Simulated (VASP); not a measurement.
Data:

```
Re
1.0
    2.80706     0.00000     0.00000
   -1.40353     2.43098     0.00000
    0.00000     0.00000     9.07025
Re
4
Cartesian
  0.00000   0.00000   0.00000
  0.00000   0.00000   4.53513
  0.00000   1.62066   2.26756
  1.40353   0.81033   6.80269
```

These are PBE GGA, VASP's PBE PAW potentials (set 64) (plane waves; VASP) values and carry that method's errors. Numerical set-up: 300 eV cut-off, 11×11×3 Γ-centred mesh shifted by (0.5, 0.5, 0.5), first-order Methfessel-Paxton smearing of 0.050 eV, potentials Re.

At this cut-off the stress carries a Pulay error, which pulls relaxed volumes low. Energy and stress use the plane-wave basis of the starting cell.

### Question
The ions, cell shape and volume are relaxed. Give the cell that the relaxation ends in.

### Answer

```
Re
1.0
    2.77423     0.00000     0.00000
   -1.38711     2.40255     0.00000
    0.00000     0.00000     8.90939
Re
4
Cartesian
  0.00000   0.00000   0.00000
  0.00000   0.00000   4.45469
  0.00000   1.60170   2.22735
  1.38712   0.80085   6.68204
```
Space group P6_3/mmc (194), at a tolerance of 0.03 Å.

### Question
How do energy and volume change from the first to the last step?

### Answer
The energy (σ→0) changes by -29.6 meV/atom and the volume by -4.1 %, in 8 ionic steps.

The structure is a double-hcp (ABAC) stacking of Re from a computed database, not rhenium's ordinary hcp phase, which has the same space group. The starting cell was scaled on purpose, so the volume change mostly undoes that scaling. This run relaxes it. Symmetry was kept, so distortions that lower it aren't found. The run is one of a series of settings (EDIFFG = -0.01, IBRION = 2, ISIF = 3, NSW = 50 against the base run), some of them coarse on purpose.
